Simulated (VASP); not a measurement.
# SrZn2Sb2 (P1) in VASP: further runs

Runs on SrZn2Sb2. Level: PBE. Tasks: single point.

All numbers are computed with VASP 6.6.1; they aren't measurements. Logs are shortened: lines on timing, memory, paths and dates and some standing lists are left out, and cuts for length are marked.

## Step 1: The structure

The typed cell holds 10 atoms: a = 7.936 Å, b = 4.586 Å, c = 8.739 Å, α = 77.92°, β = 62.92°, γ = 92.07°.

The cell was built by a generator and needn't be a form met in nature.

## Step 2: Single point, PBE

Contents of INCAR:

```
SYSTEM = SrZn2Sb2
ALGO = Fast
EDIFF = 1E-6
ENCUT = 520
GGA = PE
ISIF = 2
ISMEAR = -1
LASPH = .TRUE.
LCHARG = .TRUE.
LELF = .TRUE.
LREAL = .FALSE.
LVHAR = .TRUE.
LWAVE = .FALSE.
NBANDS = 55
NELM = 100
PREC = Accurate
SIGMA = 0.1
```

Contents of KPOINTS:

```
k-points
0
G
  2 3 2
  0 0 0
```

Contents of POSCAR:

```
SrZn2Sb2
1.0
    6.9425750000      3.8436130000      0.0465180000
   -2.3633420000      3.9287430000     -0.0955800000
    2.4114420000      3.7672730000      7.5080240000
Zn Sr Sb
4 2 4
Direct
    0.3389477848      0.6866976449      0.6604048399
    0.8432112999      0.2149185060      0.6672050339
    0.1271336326      0.8631715480      0.3607098132
    0.6510360935      0.3235668408      0.3685194162
    0.0156097168      0.0740069108      0.9950179232
    0.5227535403      0.4540987046      1.0047083367
    0.0584043274      0.4232985355      0.2346881179
    0.5461748655      0.9004346146      0.2757113693
    0.4771948034      0.1206448853      0.7416526759
    0.9511467489      0.6713158372      0.7665057974
```

Potentials or basis: VASP PAW PBE potentials, release 64 (Zn, Sr_sv, Sb).

The run is started by

```sh
> cat potpaw_PBE.64/Zn/POTCAR potpaw_PBE.64/Sr_sv/POTCAR potpaw_PBE.64/Sb/POTCAR > POTCAR
> mpirun -np 1 vasp_std > vasp.out
```

OUTCAR:

```text
SYSTEM = SrZn2Sb2
   EDIFF = 1E-6
   ENCUT = 520
   GGA = PE
   ISIF = 2
   ISMEAR = -1
   LASPH = .TRUE.
   LREAL = .FALSE.
   NELM = 100
   PREC = Accurate

 ion  position               nearest neighbor table
   1  0.339  0.687  0.660-   9 2.61  10 2.77   8 2.91   9 2.93   5 3.50   5 3.74   6 3.88
   2  0.843  0.215  0.667-   9 2.67  10 2.68  10 2.76   7 3.26   6 3.33   5 3.65   6 3.95
   3  0.127  0.863  0.361-   7 2.64   7 2.75   8 3.05  10 3.07   5 3.64   6 3.72
   4  0.651  0.324  0.369-   8 2.50   9 2.82   8 2.87   7 2.87   5 3.68   6 3.70
   5  0.016  0.074  0.995-   7 3.01  10 3.17  10 3.24   9 3.28   8 3.34   7 3.39   1 3.50   3 3.64
                             2 3.65   4 3.68   1 3.74   6 4.31   6 4.37   6 4.71   6 5.03
   6  0.523  0.454  0.005-  10 3.05   9 3.15   8 3.16   7 3.28   2 3.33   8 3.50   9 3.56   4 3.70
                             3 3.72   1 3.88   2 3.95   5 4.31   5 4.37   5 4.71   5 5.03
   7  0.058  0.423  0.235-   3 2.64   3 2.75   4 2.87   5 3.01   2 3.26   6 3.28   5 3.39
   8  0.546  0.900  0.276-   4 2.50   4 2.87   1 2.91   3 3.05   6 3.16   5 3.34   6 3.50
   9  0.477  0.121  0.742-   1 2.61   2 2.67   4 2.82   1 2.93   6 3.15   5 3.28   6 3.56
  10  0.951  0.671  0.767-   2 2.68   2 2.76   1 2.77   6 3.05   3 3.07   5 3.17   5 3.24

  LATTYP: Found a triclinic cell.
 ALAT       =     8.7298949505
 B/A-ratio  =     0.9090224949
 C/A-ratio  =     0.5252981782
 COS(alpha) =     0.0360403343
 COS(beta)  =     0.2421851124
 COS(gamma) =     0.4533077056

  Lattice vectors:

 A1 = (   4.5311330000,   0.0763400000,  -7.4615060000)
 A2 = (   6.9425750000,   3.8436130000,   0.0465180000)
 A3 = (   2.3633420000,  -3.9287430000,   0.0955800000)

Analysis of symmetry for initial positions (statically):
=====================================================================
 Subroutine PRICEL returns:
 Original cell was already a primitive cell.

 Routine SETGRP: Setting up the symmetry group for a
 triclinic supercell.

 Subroutine GETGRP returns: Found  1 space group operations
 (whereof  1 operations were pure point group operations)
 out of a pool of  2 trial point group operations.

The static configuration has the point symmetry C_1 .

Analysis of symmetry for dynamics (positions and initial velocities):
=====================================================================
 Subroutine PRICEL returns:
 Original cell was already a primitive cell.

 Routine SETGRP: Setting up the symmetry group for a
 triclinic supercell.

 Subroutine GETGRP returns: Found  1 space group operations
 (whereof  1 operations were pure point group operations)
 out of a pool of  2 trial point group operations.

The dynamic configuration has the point symmetry C_1 .

 Subroutine INISYM returns: Found  1 space group operations
 (whereof  1 operations are pure point group operations),
 and found     1 'primitive' translations

----------------------------------------------------------------------------------------

                                     Primitive cell

  volume of cell :     273.7461

  direct lattice vectors                    reciprocal lattice vectors
     6.942575000  3.843613000  0.046518000     0.109068865  0.063977331 -0.067132619
    -2.363342000  3.928743000 -0.095580000    -0.104778465  0.190003988 -0.061684633
     2.411442000  3.767273000  7.508024000    -0.002009635  0.002022434  0.132821506

  length of vectors
     7.935670888  4.585797914  8.739440643     0.143163908  0.225577117  0.132852104

  position of ions in fractional coordinates (direct lattice)
     0.338947785  0.686697645  0.660404840
     0.843211300  0.214918506  0.667205034
     0.127133633  0.863171548  0.360709813
     0.651036093  0.323566841  0.368519416
     0.015609717  0.074006911  0.995017923
     0.522753540  0.454098705  0.004708337
     0.058404327  0.423298536  0.234688118
     0.546174865  0.900434615  0.275711369
     0.477194803  0.120644885  0.741652676
     0.951146749  0.671315837  0.766505797

  ion indices of the primitive-cell ions
   primitive index   ion index
                 1           1
                 2           2
                 3           3
                 4           4
                 5           5
                 6           6
                 7           7
                 8           8
                 9           9
                10          10

----------------------------------------------------------------------------------------

 KPOINTS: k-points

Automatic generation of k-mesh.
 Grid dimensions read from file:
 generate k-points for:    2    3    2

 Generating k-lattice:

  Cartesian coordinates                     Fractional coordinates (reciprocal lattice)
     0.054534432  0.031988666 -0.033566309     0.500000000  0.000000000  0.000000000
    -0.034926155  0.063334663 -0.020561544    -0.000000000  0.333333333 -0.000000000
    -0.001004818  0.001011217  0.066410753     0.000000000 -0.000000000  0.500000000

  Length of vectors
     0.071581954  0.075192372  0.066426052

  Shift w.r.t. Gamma in fractional coordinates (k-lattice)
     0.000000000  0.000000000  0.000000000

 Subroutine IBZKPT returns following result:
 ===========================================

 Found      8 irreducible k-points:

 Following reciprocal coordinates:
            Coordinates               Weight
  0.000000  0.000000  0.000000      1.000000
  0.500000  0.000000  0.000000      1.000000
 -0.000000  0.333333  0.000000      2.000000
  0.500000  0.333333  0.000000      2.000000
 -0.000000 -0.000000  0.500000      1.000000
  0.500000  0.000000  0.500000      1.000000
 -0.000000  0.333333  0.500000      2.000000
  0.500000  0.333333  0.500000      2.000000
   k-points           NKPTS =      8   k-points in BZ     NKDIM =      8   number of bands    NBANDS=     55
   number of dos      NEDOS =    301   number of ions     NIONS =     10
   total plane-waves  NPLWV = 151200
   dimension x,y,z NGX =    60 NGY =   36 NGZ =   70
   dimension x,y,z NGXF=   120 NGYF=   72 NGZF=  140
   ions per type =               4   2   4
   NGX,Y,Z   is equivalent  to a cutoff of  12.57, 13.05, 13.32 a.u.
   NGXF,Y,Z  is equivalent  to a cutoff of  25.14, 26.10, 26.63 a.u.
 SYSTEM =  SrZn2Sb2
   PREC   = accura    normal or accurate (medium, high low for compatibility)
   ISTART =      0    job   : 0-new  1-cont  2-samecut
   ICHARG =      2    charge: 1-file 2-atom 10-const
   ISPIN  =      1    spin polarized calculation?
   LNONCOLLINEAR =      F non collinear calculations
   LSORBIT =      F    spin-orbit coupling
   LASPH  =      T    aspherical Exc in radial PAW
   ENCUT  =  520.0 eV  38.22 Ry    6.18 a.u.  14.76  8.53 16.25*2*pi/ulx,y,z
   NELM   =    100;   NELMIN=  2; NELMDL= -5     # of ELM steps
   EDIFF  = 0.1E-05   stopping-criterion for ELM
   LREAL  =      F    real-space projection
   EDIFFG = 0.1E-04   stopping-criterion for IOM
   NSW    =      0    number of steps for IOM
   IBRION =     -1    ionic relax: 0-MD 1-quasi-New 2-CG
   NFREE  =      0    steps in history (QN), initial steepest desc. (CG)
   ISIF   =      2    stress and relaxation
   ISYM   =      2    0-nonsym 1-usesym 2-fastsym
   POTIM  = 0.5000    time-step for ionic-motion
   TEBEG  =    0.0;   TEEND  =   0.0 temperature during run
   PSTRESS=    0.0 pullay stress
   NELECT =      88.0000    total number of electrons
   NUPDOWN=      -1.0000    fix difference up-down
   EMIN   =  10.00;   EMAX   =-10.00  energy-range for DOS
   EFERMI =   0.00;   METHOD = LEGACY
   ISMEAR =    -1;   SIGMA  =   0.10  broadening in eV -4-tet -1-fermi 0-gaus
   EFERMI_NEDOS =   21; number of points for ismear=-14 and -15
   IALGO  =     68    algorithm
   IMIX   =      4    mixing-type and parameters
     AMIX     =   0.40;   BMIX     =  1.00
     AMIX_MAG =   1.60;   BMIX_MAG =  1.00
  volume/ion in A,a.u.               =      27.37       184.73
  Fermi-wavevector in a.u.,A,eV,Ry     =   1.121467  2.119265 17.111881  1.257688
  Thomas-Fermi vector in A             =   2.258120
   LORBIT       =      0    0 simple, 1 ext, 2 COOP (PROOUT), +10 PAW based schemes
   GGA     = PE    functional components
   LHFCALC =     F    Hartree Fock is set to
   AEXX    =    0.0000 exact exchange contribution
   IVDW    =     0    specifies the selected vdW correction
   LEPSILON=     F    determine dielectric tensor
   LRPA    =     F    only Hartree local field effects (RPA)
 non-spin polarized calculation
 RMM-DIIS sequential band-by-band and
  energy-cutoff  :      520.00
  volume of cell :      273.75
 maximum number of plane-waves:      7410
 NGX is ok and might be reduce to    60
   NGX = 29   NGY = 17   NGZ = 33

 number of electron      88.0000016 magnetization

 Free energy of the ion-electron system (eV)
  ---------------------------------------------------
  ext. energy  EPLUGINS =         0.00000000
  ---------------------------------------------------
  free energy    TOTEN  =       -27.68129630 eV

  energy without entropy =      -27.63830904  energy(sigma->0) =      -27.65980267

 E-fermi :   4.1507     XC(G=0):  -9.3300

 val. band max:        4.0770244580   @ k =  -0.0000  -0.0000   0.5000
 cond. band min:       4.1679617531   @ k =   0.0000   0.0000   0.0000
 fundamental gap:      0.0909372951
 Fermi energy:         4.1506998484

 k-point     1 :       0.0000    0.0000    0.0000
  band No.  band energies     occupation
      1     -31.4668      2.00000
      2     -31.3997      2.00000
      3     -13.6638      2.00000
      4     -13.5800      2.00000
      5     -13.5450      2.00000
      6     -13.5230      2.00000
[... 47 lines left out ...]
     54       7.3849      0.00000
[... 405 lines left out ...]
     54       7.9380      0.00000
     55       8.2100      0.00000

------------------------ aborting loop because EDIFF is reached ----------------------------------------

  FORCE on cell =-STRESS in cart. coord.  units (eV):
  Direction    XX          YY          ZZ          XY          YZ          ZX
  --------------------------------------------------------------------------------------
  -------------------------------------------------------------------------------------
  Total        0.1496409      8.5354688      1.9052599      0.8008478      2.8295988     -1.2064760
  in kB        0.8758161     49.9562778     11.1510799      4.6871916     16.5610383     -7.0612467
  external PRESSURE =      20.6610579 kB  Pullay stress =       0.0000000 kB

 VOLUME and BASIS-vectors are now :
 -----------------------------------------------------------------------------
  energy-cutoff  :      520.00
  volume of cell :      273.75
      direct lattice vectors                 reciprocal lattice vectors
     6.942575000  3.843613000  0.046518000     0.109068865  0.063977331 -0.067132619
    -2.363342000  3.928743000 -0.095580000    -0.104778465  0.190003988 -0.061684633
     2.411442000  3.767273000  7.508024000    -0.002009635  0.002022434  0.132821506

 POSITION                                       TOTAL-FORCE (eV/Angst)
 -----------------------------------------------------------------------------------
      2.32280      6.48857      4.90847         0.152864     -0.434852     -0.423185
      6.95506      6.59888      5.02807         0.161027     -0.222947     -0.540631
     -0.28750      5.23872      2.63163         0.395703      0.428043      0.230893
      4.64383      5.16185      2.76621         0.028910      1.215766      0.226639
      2.33290      4.09926      7.46427         0.155104     -0.615703      0.061204
      2.56742      3.81104      0.01626        -0.931526      0.369001      0.617783
     -0.02899      2.77165      1.72430        -0.219792      0.389856      1.249921
      2.32869      6.67554      2.00939        -0.055387     -1.574890      0.282327
      4.81629      5.10214      5.57901        -0.241140      0.189535     -0.311521
      6.86524      9.18090      5.73502         0.554237      0.256191     -1.393430
 -----------------------------------------------------------------------------------
    total drift:                                0.001059     -0.000895      0.002196

  FREE ENERGIE OF THE ION-ELECTRON SYSTEM (eV)
  ---------------------------------------------------
  free  energy   TOTEN  =       -27.6812963031 eV

  energy  without entropy=      -27.6383090424  energy(sigma->0) =      -27.65980267
```

Run time: 5 min. Hardware: 1 thread of Intel Xeon Platinum 8259CL at 2.50GHz (Skylake/Cascade Lake), shared host; peak memory 0.44 GiB.

What came out:

| Item | Value |
| --- | --- |
| Free energy | -27.6813 eV |
| Pressure | 2.1 GPa |
| Largest force | 1.601 eV/Å |
| Band gap on the k mesh | none (metal or under the smearing width) |

Forces on the atoms (eV/Å):
```
Zn   0.153 -0.435 -0.423
Zn   0.161 -0.223 -0.541
Zn   0.396  0.428  0.231
Zn   0.029  1.216  0.227
Sr   0.155 -0.616  0.061
Sr  -0.932  0.369  0.618
Sb  -0.220  0.390  1.250
Sb  -0.055 -1.575  0.282
Sb  -0.241  0.190 -0.312
Sb   0.554  0.256 -1.393
```

Stress tensor (GPa, compression positive):
```
 0.09  0.47 -0.71
 0.47  5.00  1.66
-0.71  1.66  1.12
```

Caveat: the k mesh is coarse (spacing up to 0.47 Å⁻¹), so the values aren't converged; forces of over 1 eV/Å show positions far from the minimum, so gaps and moduli don't describe the material at rest. The run has no spin-orbit coupling, so splittings on Sb are missing.

## Step 3: Single point, PBE

Contents of INCAR:

```
SYSTEM = SrZn2Sb2
PREC = Accurate ; ENCUT = 520
EDIFF = 1E-6 ; ISMEAR = -1
SIGMA = 0.1 ; LREAL = .False.
LASPH = .True. ; NELM = 100
ALGO = Fast ; ISIF = 2
LWAVE = .False. ; LCHARG = .False.
GGA = PE ; NBANDS = 55
```

Contents of KPOINTS:

```
Automatic mesh
0
Gamma
  2 3 2
  0 0 0
```

Contents of POSCAR:

```
SrZn2Sb2
1.0
    6.9425750000      3.8436130000      0.0465180000
   -2.3633420000      3.9287430000     -0.0955800000
    2.4114420000      3.7672730000      7.5080240000
Zn Sr Sb
4 2 4
Direct
    0.3370351419      0.6322793225      0.6467729801
    0.8422607592      0.2129526121      0.6621408942
    0.1327859686      0.8774698895      0.3637072330
    0.6720966763      0.3619685323      0.3650147308
    0.0244663599      0.0732041301      1.0002417047
    0.5047650649      0.4593173568      1.0220675762
    0.0448049346      0.4296101465      0.2505741726
    0.5414109327      0.8734859971      0.2779341725
    0.4924661464      0.1433534377      0.7382408715
    0.9615577644      0.6763614646      0.7498125851
```

Potentials or basis: VASP PAW PBE potentials, release 64 (Zn, Sr_sv, Sb).

The run is started by

```sh
> cat potpaw_PBE.64/Zn/POTCAR potpaw_PBE.64/Sr_sv/POTCAR potpaw_PBE.64/Sb/POTCAR > POTCAR
> mpirun -np 1 vasp_std > vasp.out
```

It took 4 min on 1 thread of Intel Xeon Platinum 8259CL at 2.50GHz (Skylake/Cascade Lake), shared host; peak memory 0.44 GiB.

It converged, with:

```
Free energy            : -28.0732 eV
Pressure               : 1.7 GPa
Largest force          : 1.484 eV/Å
Band gap on the k mesh : none (metal or under the smearing width)
```

Forces on the atoms (eV/Å):
```
Zn   0.051  0.623 -0.210
Zn   0.554  0.276 -0.470
Zn   0.428  0.299  0.346
Zn  -0.143 -0.434  0.190
Sr  -0.051 -0.771 -0.239
Sr  -0.237  0.577  0.081
Sb   0.161  0.470  0.763
Sb  -0.354  0.154  0.270
Sb  -0.712 -1.292 -0.158
Sb   0.302  0.099 -0.572
```

Stress tensor (GPa, compression positive):
```
 0.64  0.65 -0.74
 0.65  3.31  0.95
-0.74  0.95  1.08
```

Levels at points of the mesh, in eV from the Fermi level:
```
           k point  band 42  band 43  band 44  band 45  band 46  band 47
(0.00, 0.00, 0.00)    -0.32    -0.13     0.05     0.29     0.80     0.90
(0.50, 0.00, 0.00)    -0.71    -0.67    -0.26     0.87     1.07     1.30
(0.00, 0.00, 0.50)    -0.93    -0.64    -0.49    -0.15     0.31     1.09
(0.50, 0.00, 0.50)    -1.15    -0.91    -0.69     0.66     1.01     1.78
```

Caveat: the k mesh is coarse (spacing up to 0.47 Å⁻¹), so the values aren't converged; forces of over 1 eV/Å show positions far from the minimum, so gaps and moduli don't describe the material at rest.

(Continued in part 2 of 2.)
